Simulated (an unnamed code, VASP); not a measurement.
## ZrSeS in VASP and in the unnamed code

```
Zr S Se
1.0
     3.70153    0.00000    0.00000
    -1.85077    3.20562    0.00000
     0.00000    0.00000   23.59611
Zr S Se
2 2 2
Direct
  0.00000 0.00000 0.26052
  0.66667 0.66667 0.54311
  0.33333 0.66667 0.31989
  0.00000 0.33333 0.60248
  0.66667 0.33333 0.19071
  0.33333 0.00000 0.47330
```

Alike in both runs: task single point; functional PBE; dispersion D3(BJ); k mesh 9 × 9 × 1; occupations gaussian, width 0.05 eV; no spin polarisation.

|  | VASP | unnamed code |
| --- | --- | --- |
| version | VASP 6.6.1 | unnamed code |
| potentials or method | VASP PAW PBE potentials, release 64 (Zr_sv, S, Se) | scalar-relativistic, plane waves, PAW |
| plane-wave cutoff (eV) | 520 | 420 |
| valence electrons in the cell | 48 | 68 |

```csv
,VASP,unnamed code,unnamed code less VASP
gap on the k mesh at the Fermi level (eV),0.54,0.55,+0.008
least direct gap on the mesh (eV),1.19,1.20,+0.007
rms of the force components (eV/Å),0.028,0.024,-0.0037
```

The two sets of potentials don't hold the same shells in valence.

Cost of the runs:

|  | VASP | unnamed code |
| --- | --- | --- |
| wall time | not given | 42 s |
| run on | 1 core | 1 thread |
| processor | Intel Xeon 6975P-C (Granite Rapids) | Intel Xeon Platinum 8259CL (Skylake/Cascade Lake) |
| launch command | `mpirun -np 1 vasp_std > vasp.out` | `dft run input.yaml --threads 1 --pin off --max-ram 3072MiB --backend cpu --events-out ev --progress --plain --runs-dir out` |

Each time is that of a single run on a shared host, so it is rough. A time includes anything else that the run computed. The unnamed code was a development build.
